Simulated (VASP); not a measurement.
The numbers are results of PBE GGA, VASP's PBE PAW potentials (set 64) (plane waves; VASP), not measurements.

A VASP calculation is set up with these files.

File KPOINTS:
```
Automatic mesh
0
Gamma
11 11 11
0 0 0
```

### POSCAR
```
C
1
   -0.0000000000     1.7867216391     1.7867216391
    1.7867216391     0.0000000000     1.7867216391
    1.7867216391     1.7867216391     0.0000000000
C
2
Direct
  0.0000000000   0.0000000000   0.0000000000
  0.2500000000   0.2500000000   0.2500000000
```

**INCAR**
```
SYSTEM = C
PREC = Accurate
ENCUT = 520
EDIFF = 1E-8
NELM = 100
ALGO = Normal
LREAL = .FALSE.
LASPH = .TRUE.
ISMEAR = 0
SIGMA = 0.05
GGA = PE
LWAVE = .FALSE.
LCHARG = .FALSE.
IBRION = 1
ISIF = 2
NSW = 30
EDIFFG = -0.001
```

POTCAR, in this order: C (PBE.64 set). Program: vasp_std.

The resulting files:

**OSZICAR**
```
       N       E                     dE             d eps       ncg     rms          rms(c)
DAV:   1     0.634675430540E+00    0.63468E+00   -0.51566E+03   936   0.991E+02
DAV:   2    -0.186868017536E+02   -0.19321E+02   -0.18370E+02  1400   0.113E+02
DAV:   3    -0.188134897817E+02   -0.12669E+00   -0.12669E+00   968   0.119E+01
DAV:   4    -0.188137999704E+02   -0.31019E-03   -0.31019E-03  1248   0.488E-01
DAV:   5    -0.188138000711E+02   -0.10070E-06   -0.10070E-06   968   0.745E-03    0.552E+00
DAV:   6    -0.183429683351E+02    0.47083E+00   -0.36088E-01   928   0.480E+00    0.331E+00
DAV:   7    -0.181845252079E+02    0.15844E+00   -0.39898E-01  1056   0.515E+00    0.756E-01
DAV:   8    -0.181857961142E+02   -0.12709E-02   -0.18010E-03   936   0.487E-01    0.465E-02
DAV:   9    -0.181858130623E+02   -0.16948E-04   -0.13138E-04  1312   0.102E-01    0.271E-02
DAV:  10    -0.181858257527E+02   -0.12690E-04   -0.13691E-05   904   0.432E-02    0.621E-03
DAV:  11    -0.181858256000E+02    0.15273E-06   -0.39491E-08  1320   0.218E-03    0.135E-03
DAV:  12    -0.181858255939E+02    0.61206E-08   -0.10839E-08   960   0.131E-03
   1 F= -.18185826E+02 E0= -.18185826E+02  d E =-.181858E+02
```

OUTCAR:
```
------------------------ aborting loop because EDIFF is reached ----------------------------------------
  FORCE on cell =-STRESS in cart. coord.  units (eV):
  Direction    XX          YY          ZZ          XY          YZ          ZX
  --------------------------------------------------------------------------------------
  Total       -0.0011549     -0.0011549     -0.0011549      0.0000000      0.0000000     -0.0000000
  in kB       -0.1622080     -0.1622080     -0.1622080      0.0000000      0.0000000     -0.0000000
  external PRESSURE =      -0.1622080 kB  Pullay stress =       0.0000000 kB
  volume of cell :       11.41
      direct lattice vectors                 reciprocal lattice vectors
     0.000000000  1.786721639  1.786721639    -0.279842136  0.279842136  0.279842136
     1.786721639  0.000000000  1.786721639     0.279842136 -0.279842136  0.279842136
     1.786721639  1.786721639  0.000000000     0.279842136  0.279842136 -0.279842136
 POSITION                                       TOTAL-FORCE (eV/Angst)
 -----------------------------------------------------------------------------------
      0.00000      0.00000      0.00000        -0.000000     -0.000000      0.000000
      0.89336      0.89336      0.89336         0.000000      0.000000     -0.000000
 -----------------------------------------------------------------------------------
    total drift:                                0.000000      0.000000      0.000000
  FREE ENERGIE OF THE ION-ELECTRON SYSTEM (eV)
  ---------------------------------------------------
  free  energy   TOTEN  =       -18.1858255939 eV

  energy  without entropy=      -18.1858255939  energy(sigma->0) =      -18.18582559

 reached required accuracy - stopping structural energy minimisation
```
(Selected blocks of OUTCAR.)

The compound is C in the diamond structure. It was relaxed first. The start is the result of an earlier pass.
